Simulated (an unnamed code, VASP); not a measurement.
# TiTeS: VASP beside the unnamed code, part 2 of 2

Aim: how closely do two programs agree when they are given the same cell, functional and k mesh? The cell is taken from a series of runs on this material, whose earlier steps may have relaxed, scaled, displaced or heated it; both programs get it as it stands.

VASP 6.6.1 and the unnamed code.

So far: The structure; the unnamed code: zone-centre phonons, PBEsol.

### Step 3. VASP: zone-centre phonons, PBEsol

Level of this step: PBEsol, no spin polarisation; plane waves and PAW (Ti_sv, S, Te) (VASP).

The same cell, functional, mesh and smearing now go to VASP, with its own data sets.

Lines of VASP's logs that name or quote its potential files are left out.

INCAR

```
SYSTEM = TiTeS
PREC = Accurate
ENCUT = 500
EDIFF = 1E-08
NELM = 120
ISMEAR = 1
SIGMA = 0.2
LREAL = .FALSE.
ALGO = Normal
GGA = PS
NBANDS = 18
LASPH = .TRUE.
LORBIT = 11
LWAVE = .FALSE.
LCHARG = .FALSE.
ISIF = 2
IBRION = 8
GGA_COMPAT = .FALSE.
NELMDL = -8
KPAR = 2
```

POSCAR

```
TiTeS
1.0
    3.6966466386      0.0000000000      0.0000000000
   -1.8483233193      3.0489427598      0.0000000000
    0.0000000000      0.0000000000     30.0000000000
Ti S Te
1 1 1
Direct
    0.9982326245      0.9964652490      0.3398825491
    0.3381514638      0.6763029275      0.3789881344
    0.6636159117      0.3272318234      0.2777959834
```

KPOINTS

```
Automatic mesh
0
Gamma
15 15 1
0 0 0
```

The projector-augmented-wave data sets are Ti_sv, S and Te (PBE family, release 64).

On the command line:

```
$ mpirun -np 2 vasp_std
```

Numbers of over 12 decimals in the logs are rounded to 6 here.

Output:

```text
[banner, memory and clock lines left out]
running    2 mpi-ranks, on    1 nodes
 distrk:  each k-point on    1 cores,    2 groups
 distr:  one band on    1 cores,    1 groups

 POSCAR found type information on POSCAR TiS Te
 POSCAR found :  3 types and       3 ions
|                                                                             |
|               ----> ADVICE to this user running VASP <----                  |
|                                                                             |
|     You enforced a specific xc type in the INCAR file but a different       |
|     [... a line on the potential file left out ...]
|     I HOPE YOU KNOW WHAT YOU ARE DOING!                                     |
|                                                                             |

 LDA part: xc-table for (Slater+PW92), standard interpolation
 POSCAR, INCAR and KPOINTS ok, starting setup
 FFT: planning ... GRIDC
 FFT: planning ... GRID_SOFT
 FFT: planning ... GRID
 WAVECAR not read
 entering main loop
       N       E                     dE             d eps       ncg     rms          rms(c)
DAV:   1     0.160150844602E+03    0.16015E+03   -0.10162E+04  2824   0.951E+02
DAV:   2     0.183390668694E+01   -0.15832E+03   -0.15539E+03  3056   0.230E+02
DAV:   3    -0.210444653800E+02   -0.22878E+02   -0.22763E+02  4104   0.804E+01
DAV:   4    -0.221430640633E+02   -0.10986E+01   -0.10946E+01  3198   0.178E+01
DAV:   5    -0.222403349240E+02   -0.97271E-01   -0.97224E-01  3692   0.423E+00
DAV:   6    -0.222412909652E+02   -0.95604E-03   -0.95597E-03  3260   0.535E-01
DAV:   7    -0.222413272357E+02   -0.36271E-04   -0.36270E-04  3728   0.894E-02
DAV:   8    -0.222413275164E+02   -0.28071E-06   -0.28078E-06  3252   0.898E-03    0.136E+01
DAV:   9    -0.210424568345E+02    0.11989E+01   -0.37906E+01  3056   0.434E+01    0.124E+01
DAV:  10    -0.197598957956E+02    0.12826E+01   -0.28298E+01  3222   0.354E+01    0.634E+00
DAV:  11    -0.192940254341E+02    0.46587E+00   -0.23218E+00  2682   0.111E+01    0.209E+00
DAV:  12    -0.193181496441E+02   -0.24124E-01   -0.48602E-01  3374   0.455E+00    0.177E+00
DAV:  13    -0.192829062988E+02    0.35243E-01   -0.27472E-01  2994   0.392E+00    0.688E-01
DAV:  14    -0.192832485354E+02   -0.34224E-03   -0.22893E-02  2678   0.122E+00    0.429E-01
[...]
DAV:  27    -0.192823048019E+02   -0.20801E-05   -0.50161E-08  2748   0.898E-04    0.743E-04
DAV:  28    -0.192823065238E+02   -0.17219E-05   -0.29856E-08  2478   0.775E-04    0.672E-04
DAV:  29    -0.192823078978E+02   -0.13740E-05   -0.42979E-08  2612   0.123E-03    0.133E-04
DAV:  30    -0.192823082225E+02   -0.32469E-06   -0.35595E-09  2248   0.291E-04    0.190E-04
DAV:  31    -0.192823083489E+02   -0.12644E-06   -0.60608E-10  2008   0.143E-04    0.931E-05
DAV:  32    -0.192823083892E+02   -0.40276E-07    0.94558E-11  1832   0.758E-05    0.432E-05
DAV:  33    -0.192823084048E+02   -0.15547E-07    0.23428E-10  1498   0.610E-05    0.159E-05
DAV:  34    -0.192823084126E+02   -0.78448E-08    0.25465E-10  1610   0.427E-05
   1 F= -.19282308E+02 E0= -.19284536E+02  d E =0.668387E-02
 Linear response reoptimize wavefunctions to high precision
DAV:   1    -0.192823084142E+02   -0.16444E-08    0.29767E-10  1654   0.230E-05
DAV:   2    -0.192823084143E+02   -0.14552E-10    0.31011E-10  1406   0.818E-06
 Linear response DOF=           9
 Linear response progress:
  Degree of freedom:   1/  9
       N       E                     dE             d eps       ncg     rms          rms(c)
RMM:   1    -0.720919644686E+00   -0.72092E+00    0.12298E+01  4070   0.135E+02
RMM:   2    -0.684907538799E+00    0.36012E-01   -0.41954E-01  7238   0.520E+00    0.223E-01
RMM:   3    -0.682036002920E+00    0.28715E-02   -0.24732E-02  8178   0.111E+00    0.114E-01
[...]
RMM:  10    -0.103791561351E+00   -0.13051E-05   -0.14028E-06 10970   0.168E-03    0.106E-04
RMM:  11    -0.103791426031E+00    0.13532E-06   -0.40693E-07 11002   0.919E-04    0.713E-05
RMM:  12    -0.103791407911E+00    0.18120E-07   -0.21565E-06 11009   0.490E-04    0.551E-05
RMM:  13    -0.103791331870E+00    0.76041E-07   -0.85807E-07 10890   0.286E-04    0.167E-05
RMM:  14    -0.103791406708E+00   -0.74838E-07   -0.99284E-07 11089   0.156E-04    0.887E-06
RMM:  15    -0.103791442603E+00   -0.35896E-07   -0.13242E-07 10969   0.892E-05    0.294E-06
RMM:  16    -0.103791469173E+00   -0.26569E-07   -0.22309E-07 11104   0.489E-05    0.920E-07
RMM:  17    -0.103791471449E+00   -0.22759E-08   -0.29910E-08 10857   0.284E-05    0.117E-06
 first order change of Fermi-energy  -0.89260E-03
 force on displaced ion       2 direction 1 :  -5.284   0.016   0.001
 Linear response progress:
  Degree of freedom:   5/  9
       N       E                     dE             d eps       ncg     rms          rms(c)
RMM:   1    -0.120765789328E+00   -0.12077E+00   -0.17471E-01  5727   0.202E+00
RMM:   2    -0.101045830174E+00    0.19720E-01   -0.12668E-02  4689   0.638E-01    0.122E-01
RMM:   3    -0.101653323202E+00   -0.60749E-03   -0.14483E-03  4888   0.211E-01    0.570E-02
RMM:   4    -0.102106341206E+00   -0.45302E-03   -0.55760E-04  5085   0.109E-01    0.320E-02
RMM:   5    -0.102212849116E+00   -0.10651E-03   -0.13169E-04  4977   0.687E-02    0.226E-02
[...]
RMM:   9    -0.142568862598E+00   -0.59003E-05    0.74437E-06  5895   0.515E-03    0.125E-03
RMM:  10    -0.142568455804E+00    0.40679E-06    0.12968E-05  5831   0.277E-03    0.314E-04
RMM:  11    -0.142566976412E+00    0.14794E-05    0.59897E-06  5929   0.132E-03    0.184E-04
RMM:  12    -0.142565472118E+00    0.15043E-05    0.70884E-07  5557   0.836E-04    0.174E-04
RMM:  13    -0.142565444115E+00    0.28003E-07    0.96218E-07  5647   0.541E-04    0.142E-04
RMM:  14    -0.142564517761E+00    0.92635E-06    0.94688E-07  5180   0.537E-04    0.899E-05
RMM:  15    -0.142564479782E+00    0.37979E-07    0.14416E-06  5507   0.238E-04    0.348E-05
RMM:  16    -0.142564349682E+00    0.13010E-06    0.67773E-07  5554   0.165E-04    0.243E-05
RMM:  17    -0.142564351872E+00   -0.21900E-08    0.43337E-07  5902   0.868E-05    0.208E-05
RMM:  18    -0.142564357980E+00   -0.61072E-08    0.30277E-07  5644   0.569E-05    0.116E-05
RMM:  19    -0.142564344191E+00    0.13789E-07    0.15034E-07  5405   0.423E-05    0.619E-06
RMM:  20    -0.142564353362E+00   -0.91709E-08    0.92489E-08  5788   0.227E-05    0.200E-06
 first order change of Fermi-energy  -0.15282E+01
 force on displaced ion       2 direction 3 :  -0.000  -0.400  -7.576
 Linear response progress:
  Degree of freedom:   7/  9
       N       E                     dE             d eps       ncg     rms          rms(c)
RMM:   1    -0.414382378959E-01   -0.41438E-01   -0.49324E-03  9751   0.906E-01
RMM:   2    -0.394316162016E-01    0.20066E-02   -0.36728E-03  8321   0.297E-01    0.689E-02
RMM:   3    -0.395907012755E-01   -0.15909E-03   -0.77105E-04  9405   0.108E-01    0.417E-02
RMM:   4    -0.396421719974E-01   -0.51471E-04   -0.12591E-04 10006   0.407E-02    0.288E-02
RMM:   5    -0.397364701474E-01   -0.94298E-04   -0.29671E-05  8865   0.279E-02    0.336E-03
RMM:   6    -0.397329361133E-01    0.35340E-05   -0.10189E-05  9593   0.130E-02    0.294E-03
RMM:   7    -0.397311623188E-01    0.17738E-05   -0.21456E-06  9538   0.696E-03    0.172E-03
RMM:   8    -0.397289823371E-01    0.21800E-05   -0.99135E-07 10077   0.348E-03    0.547E-04
RMM:   9    -0.397287044957E-01    0.27784E-06   -0.18504E-06 10787   0.171E-03    0.212E-04
RMM:  10    -0.397286811458E-01    0.23350E-07    0.87284E-07 10892   0.788E-04    0.102E-04
RMM:  11    -0.397287434028E-01   -0.62257E-07   -0.35275E-07 10865   0.423E-04    0.384E-05
RMM:  12    -0.397287368520E-01    0.65508E-08    0.48849E-07 10887   0.230E-04    0.155E-05
RMM:  13    -0.397287580767E-01   -0.21225E-07   -0.11018E-07 10971   0.129E-04    0.812E-06
RMM:  14    -0.397287641324E-01   -0.60557E-08    0.14089E-07 10891   0.723E-05    0.242E-06
RMM:  15    -0.397287646330E-01   -0.50059E-09   -0.42940E-08 10985   0.407E-05    0.231E-06
 first order change of Fermi-energy  -0.90891E-03
 force on displaced ion       3 direction 1 :  -2.443   0.003  -0.000
 Linear response progress:
  Degree of freedom:   8/  9
       N       E                     dE             d eps       ncg     rms          rms(c)
RMM:   1    -0.404004478820E-01   -0.40400E-01   -0.91147E-03  5535   0.914E-01
RMM:   2    -0.382445444625E-01    0.21559E-02   -0.35785E-03  4788   0.295E-01    0.671E-02
RMM:   3    -0.383936682556E-01   -0.14912E-03   -0.69350E-04  5219   0.106E-01    0.397E-02
RMM:   4    -0.384446785944E-01   -0.51010E-04   -0.13094E-04  5288   0.479E-02    0.284E-02
RMM:   5    -0.384907663671E-01   -0.46088E-04   -0.39853E-05  4736   0.408E-02    0.251E-02
RMM:   6    -0.385301226350E-01   -0.39356E-04   -0.16990E-05  4545   0.320E-02    0.287E-03
RMM:   7    -0.385244218180E-01    0.57008E-05   -0.72066E-06  5877   0.132E-02    0.165E-03
RMM:   8    -0.385206107433E-01    0.38111E-05   -0.22657E-06  5964   0.494E-03    0.631E-04
RMM:   9    -0.385206036699E-01    0.70734E-08   -0.15271E-06  6006   0.216E-03    0.416E-04
RMM:  10    -0.385204872548E-01    0.11642E-06    0.16278E-07  5997   0.110E-03    0.196E-04
RMM:  11    -0.385204971576E-01   -0.99028E-08    0.32747E-07  6067   0.607E-04    0.527E-05
RMM:  12    -0.385204928277E-01    0.43299E-08    0.27761E-07  6115   0.324E-04    0.267E-05
RMM:  13    -0.385205196587E-01   -0.26831E-07    0.21882E-07  6215   0.178E-04    0.994E-06
RMM:  14    -0.385205250547E-01   -0.53960E-08    0.13305E-07  6249   0.962E-05    0.575E-06
RMM:  15    -0.385205248617E-01    0.19304E-09    0.75738E-08  6223   0.529E-05    0.301E-06
 first order change of Fermi-energy   0.74217E-01
 force on displaced ion       3 direction 2 :   0.000  -2.602  -0.346
 Linear response progress:
  Degree of freedom:   9/  9
       N       E                     dE             d eps       ncg     rms          rms(c)
RMM:   1    -0.865971644242E-01   -0.86597E-01    0.17439E-02  5504   0.115E+00
RMM:   2    -0.839716708037E-01    0.26255E-02   -0.48808E-03  4812   0.343E-01    0.108E-01
RMM:   3    -0.840900031630E-01   -0.11833E-03   -0.87806E-04  4739   0.172E-01    0.889E-02
RMM:   4    -0.840990679348E-01   -0.90648E-05   -0.31890E-04  4816   0.124E-01    0.617E-02
RMM:   5    -0.840993951078E-01   -0.32717E-06   -0.94818E-05  4768   0.649E-02    0.480E-02
RMM:   6    -0.841464165947E-01   -0.47021E-04   -0.48329E-05  4722   0.538E-02    0.119E-02
RMM:   7    -0.841475365663E-01   -0.11200E-05   -0.22631E-05  5670   0.258E-02    0.810E-03
RMM:   8    -0.841492066614E-01   -0.16701E-05   -0.10243E-05  6091   0.117E-02    0.596E-03
RMM:   9    -0.841496875758E-01   -0.48091E-06   -0.75289E-06  5400   0.729E-03    0.189E-03
RMM:  10    -0.841502158513E-01   -0.52828E-06   -0.21261E-06  5849   0.349E-03    0.150E-03
RMM:  11    -0.841508904194E-01   -0.67457E-06   -0.18825E-06  6110   0.181E-03    0.111E-03
RMM:  12    -0.841522441671E-01   -0.13537E-05   -0.10889E-06  5401   0.131E-03    0.325E-04
RMM:  13    -0.841533245273E-01   -0.10804E-05   -0.89044E-07  5312   0.896E-04    0.467E-04
RMM:  14    -0.841536860757E-01   -0.36155E-06   -0.83107E-07  5650   0.412E-04    0.242E-04
RMM:  15    -0.841540672345E-01   -0.38116E-06   -0.37238E-07  5398   0.338E-04    0.479E-05
RMM:  16    -0.841542506581E-01   -0.18342E-06   -0.44086E-07  5469   0.209E-04    0.163E-04
RMM:  17    -0.841543646588E-01   -0.11400E-06   -0.36431E-07  5308   0.144E-04    0.388E-05
RMM:  18    -0.841543768544E-01   -0.12196E-07   -0.20719E-07  5658   0.754E-05    0.182E-05
RMM:  19    -0.841543770478E-01   -0.19342E-09   -0.79905E-08  5315   0.637E-05    0.947E-06
 first order change of Fermi-energy  -0.66551E+00
 force on displaced ion       3 direction 3 :   0.000  -0.364  -8.422
 Linear response finished
```

OUTCAR, selected parts (step 3):

```text
ion  position               nearest neighbor table
   1  0.998  0.996  0.340-   2 2.38   2 2.40   2 2.40   3 2.76   3 2.81   3 2.81
   2  0.338  0.676  0.379-   1 2.38   1 2.40   1 2.40
   3  0.664  0.327  0.278-   1 2.76   1 2.81   1 2.81

  LATTYP: Found a base centered orthorhombic cell.
 ALAT       =     3.6966466386
 B/A-ratio  =     1.6495721977
 C/A-ratio  =     8.1154632652

 Subroutine GETGRP returns: Found  2 space group operations
 (whereof  2 operations were pure point group operations)

The static configuration has the point symmetry C_1h.

 Found     64 irreducible k-points:

   k-points           NKPTS =     64   k-points in BZ     NKDIM =     64   number of bands    NBANDS=     18

   dimension x,y,z NGX =    28 NGY =   28 NGZ =  224
   dimension x,y,z NGXF=    56 NGYF=   56 NGZF=  448

   ENCUT  =  500.0 eV  36.75 Ry    6.06 a.u.   6.74  6.50 54.70*2*pi/ulx,y,z

   NELECT =      24.0000    total number of electrons

 k-points in reciprocal lattice and weights: Automatic mesh
   0.00000000  0.00000000  0.00000000       0.004
   0.06666667  0.00000000  0.00000000       0.018
   0.13333333  0.00000000  0.00000000       0.018
   0.20000000  0.00000000  0.00000000       0.018
   0.26666667  0.00000000  0.00000000       0.018
   0.33333333  0.00000000  0.00000000       0.018
   0.40000000  0.00000000  0.00000000       0.018
   0.46666667 -0.00000000  0.00000000       0.018
   0.00000000  0.06666667  0.00000000       0.009
[...]
0.00000000  0.46666667  0.00000000       0.009
   0.06666667  0.46666667  0.00000000       0.009

 average (electrostatic) potential at core
       1 -84.1665       2 -94.3357       3 -96.6144

  Total       -1.8664514     -0.4782599      0.0430952      0.0000000      0.0022520      0.0000000
  in kB       -8.8440012     -2.2661889      0.2042023      0.0000000      0.0106707      0.0000000
  external PRESSURE =      -3.6353293 kB  Pullay stress =       0.0000000 kB

  energy-cutoff  :      500.00
  volume of cell :      338.13
      direct lattice vectors                 reciprocal lattice vectors
     3.696646639  0.000000000  0.000000000     0.270515442  0.163991272  0.000000000
    -1.848323319  3.048942760  0.000000000     0.000000000  0.327982543  0.000000000
     0.000000000  0.000000000 30.000000000     0.000000000  0.000000000  0.033333333

 POSITION                                       TOTAL-FORCE (eV/Angst)
 -----------------------------------------------------------------------------------
      1.84832      3.03817     10.19648        -0.000000      0.000198      0.004351
      0.00000      2.06201     11.36964        -0.000000      0.000667      0.018173
      1.84832      0.99771      8.33388         0.000000     -0.000865     -0.022524
 -----------------------------------------------------------------------------------
    total drift:                                0.000000      0.000075     -0.000240

 Eigenvectors and eigenvalues of the dynamical matrix
 ----------------------------------------------------

   1 f  =   10.449008 THz    65.653054 2PiTHz  348.541394 cm-1    43.213606 meV
             X         Y         Z           dx          dy          dz
      1.848323  3.038166 10.196476     0.000000    0.095001    0.766396
      0.000000  2.062009 11.369644     0.000000   -0.100292   -0.604814
      1.848323  0.997711  8.333880    -0.000000   -0.007980   -0.166406

   2 f  =    7.648284 THz    48.055585 2PiTHz  255.119291 cm-1    31.630747 meV
             X         Y         Z           dx          dy          dz
      1.848323  3.038166 10.196476    -0.591630   -0.000000    0.000000
      0.000000  2.062009 11.369644     0.805115    0.000000   -0.000000
      1.848323  0.997711  8.333880    -0.041992    0.000000   -0.000000

   3 f  =    7.606378 THz    47.792283 2PiTHz  253.721461 cm-1    31.457438 meV
             X         Y         Z           dx          dy          dz
      1.848323  3.038166 10.196476    -0.000000    0.584082   -0.099168
      0.000000  2.062009 11.369644     0.000000   -0.798817    0.094334
      1.848323  0.997711  8.333880     0.000000    0.042783    0.013256

   4 f  =    6.062308 THz    38.090602 2PiTHz  202.216815 cm-1    25.071678 meV
             X         Y         Z           dx          dy          dz
      1.848323  3.038166 10.196476     0.000000   -0.028005   -0.412753
      0.000000  2.062009 11.369644     0.000000   -0.038367   -0.685679
      1.848323  0.997711  8.333880    -0.000000    0.036268    0.596580

   5 f  =    3.555496 THz    22.339839 2PiTHz  118.598572 cm-1    14.704342 meV
             X         Y         Z           dx          dy          dz
      1.848323  3.038166 10.196476     0.000000   -0.647115    0.041320
      0.000000  2.062009 11.369644     0.000000   -0.442729    0.026314
      1.848323  0.997711  8.333880    -0.000000    0.617594   -0.037564

   6 f  =    3.455634 THz    21.712388 2PiTHz  115.267539 cm-1    14.291347 meV
             X         Y         Z           dx          dy          dz
      1.848323  3.038166 10.196476     0.647922    0.000000   -0.000000
      0.000000  2.062009 11.369644     0.443831    0.000000   -0.000000
      1.848323  0.997711  8.333880    -0.619040   -0.000000   -0.000000

   7 f/i=    0.001146 THz     0.007200 2PiTHz    0.038222 cm-1     0.004739 meV
             X         Y         Z           dx          dy          dz
      1.848323  3.038166 10.196476    -0.000000   -0.390986   -0.278997
      0.000000  2.062009 11.369644    -0.000000   -0.319938   -0.228174
      1.848323  0.997711  8.333880    -0.000000   -0.638337   -0.455404

   8 f/i=    0.003687 THz     0.023165 2PiTHz    0.122980 cm-1     0.015248 meV
             X         Y         Z           dx          dy          dz
      1.848323  3.038166 10.196476    -0.000000    0.278227   -0.391014
      0.000000  2.062009 11.369644    -0.000000    0.228017   -0.319984
      1.848323  0.997711  8.333880    -0.000000    0.455954   -0.638296

   9 f/i=    0.004883 THz     0.030683 2PiTHz    0.162889 cm-1     0.020196 meV
             X         Y         Z           dx          dy          dz
      1.848323  3.038166 10.196476     0.479762    0.000000   -0.000000
      0.000000  2.062009 11.369644     0.393450    0.000000   -0.000000
      1.848323  0.997711  8.333880     0.784236    0.000000   -0.000000

 ELASTIC MODULI CONTR FROM IONIC RELAXATION (kBar)
 Direction    XX          YY          ZZ          XY          YZ          ZX
 --------------------------------------------------------------------------------
 XX         -86.0385    -50.8177   -104.8245      0.0000     33.1797     -0.0000
 YY         -50.8177   -102.5596   -116.6196      0.0000    -47.7482     -0.0000
 ZZ        -104.8245   -116.6196   -209.5723      0.0000     -6.9486     -0.0000
 XY           0.0000      0.0000      0.0000    -15.5990     -0.0000     35.7590
 YZ          33.1797    -47.7482     -6.9486     -0.0000   -112.9648      0.0000
 ZX          -0.0000     -0.0000     -0.0000     35.7590      0.0000    -87.9340
 --------------------------------------------------------------------------------
```

### Step 4. Side by side

Known differences besides the potentials themselves: the unnamed code cuts the interaction across the vacuum, VASP repeats the sheet without a dipole correction; the data sets hold 34 valence electrons in the unnamed code (on its PAW soft_1 files) and 24 in VASP; the cutoff is 420 eV in the unnamed code and 500 eV in VASP; the unnamed code makes its cores anew for this functional, VASP keeps those of its PBE data sets. Total energies have different zeros and are not compared.

The two programs side by side:

| quantity | unnamed code | VASP | difference |
| --- | --- | --- | --- |
| optical mode 1 (cm⁻¹) | 115.0 | 115.3 | -0.27 % |
| optical mode 2 (cm⁻¹) | 118.4 | 118.6 | -0.17 % |
| optical mode 3 (cm⁻¹) | 202.2 | 202.2 | +0.01 % |
| optical mode 4 (cm⁻¹) | 253.1 | 253.7 | -0.24 % |
| optical mode 5 (cm⁻¹) | 254.3 | 255.1 | -0.31 % |
| optical mode 6 (cm⁻¹) | 348.3 | 348.5 | -0.07 % |

Modes are paired by rising frequency, not by their patterns, so a pair may set unlike modes beside each other; they are those without the splitting of longitudinal modes. Where the cell holds vacuum, a pressure given here is an average over it and none of the material.

### Step 5. Summary of results

| Quantity | Value |
| --- | --- |
| r.m.s. difference of the optical zone-centre modes, each program's sorted by frequency (zone-centre phonons, PBEsol) | 0.45 cm⁻¹ |

The r.m.s. difference of the optical zone-centre modes, each program's sorted by frequency is 0.45 cm⁻¹ (zone-centre phonons, PBEsol). The data sets hold unlike numbers of valence electrons (34 in the unnamed code and 24 in VASP), so part of the differences may come from the potentials. Such differences can come from data sets, numerical settings and the points named under the comparisons, not from the functional's error against experiment.

[Lines on the potential files, build, host, timing and source positions are cut from VASP's logs without a mark.]

[Logs are printed without paths, hosts, clocks, repeated set-up lines and the standing remarks that a program may print on its own settings, such as how far it seeks lower states.]

[Hosts, paths, dates, database ids (printed as entryN), source tags and the programs' standing remarks are cut or masked in the printed files.]

[VASP runs that did not converge can be left out without a line of their own.]
